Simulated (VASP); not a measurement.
Calculation: PBE GGA, VASP's PBE PAW potentials (set 64) (plane waves; VASP).

A VASP calculation is set up with these files.

**KPOINTS**
```
Automatic
0
gamma
  5 5 7
```

### POSCAR
```
CrO2
1
    4.4532820000     0.0000000000     0.0000000000
    0.0000000000     4.4532820000     0.0000000000
    0.0000000000     0.0000000000     2.9430290000
Cr O
2 4
Direct
  0.0000000000   0.0000000000   0.5000000000
  0.5000000000   0.5000000000   0.0000000000
  0.1972600000   0.1972600000   0.0000000000
  0.8027400000   0.8027400000   0.0000000000
  0.3027400000   0.6972600000   0.5000000000
  0.6972600000   0.3027400000   0.5000000000
```

### INCAR
```
ALGO  =  Normal
EDIFF  =  1E-6
ENCUT  =  400
GGA  =  PE
ISIF  =  2
ISMEAR  =  0
ISPIN  =  2
LASPH  =  .True.
LCHARG  =  .False.
LMAXMIX  =  4
LORBIT  =  11
LREAL  =  .False.
LWAVE  =  .False.
NELM  =  100
PREC  =  Accurate
SIGMA  =  0.272
SYSTEM  =  CrO2
```

POTCAR, in this order: Cr_pv O (PBE.64 set). Program: vasp_std. The INCAR's line for the spin-polarised start is left out here.

At this cut-off the stress carries a Pulay error, which pulls relaxed volumes low. The run has a spin-polarised start. Other spin orders were not tried in this run.

Problem. What does the run give for the energy per atom (σ→0), cell moment, pressure, largest force, band gap (on the k-mesh)?

Solution. 
- energy per atom (σ→0) = -8.404 eV/atom
- cell moment = 4.00 μB
- band gap (on the k-mesh) = none (metal, semimetal or under 0.01 eV)
- pressure = -9.68 GPa
- largest force = 0.00455 Ry/bohr

### OSZICAR
```
...
DAV:  11    -0.504551149849E+02   -0.21943E-02   -0.38720E-02  3713   0.190E+00    0.733E-01
DAV:  12    -0.504522997707E+02    0.28152E-02   -0.89232E-03  4205   0.865E-01    0.327E-01
DAV:  13    -0.504520808961E+02    0.21887E-03   -0.11675E-03  3583   0.350E-01    0.136E-01
DAV:  14    -0.504520596966E+02    0.21199E-04   -0.67614E-04  3635   0.258E-01    0.726E-02
DAV:  15    -0.504520762861E+02   -0.16590E-04   -0.77258E-05  3597   0.828E-02    0.328E-02
DAV:  16    -0.504520695491E+02    0.67370E-05   -0.17519E-05  3895   0.386E-02    0.111E-02
DAV:  17    -0.504520692019E+02    0.34729E-06   -0.34471E-06  2939   0.167E-02
   1 F= -.50452069E+02 E0= -.50421560E+02  d E =-.610182E-01  mag=     4.0000
```

The structure comes from a computed database's CrO2 entry; how it stands against other phases isn't given here. The cell was not relaxed at this level. The k-mesh is coarse (spacing up to 0.30 per Å, 2π included), so the numbers may not be converged in it.
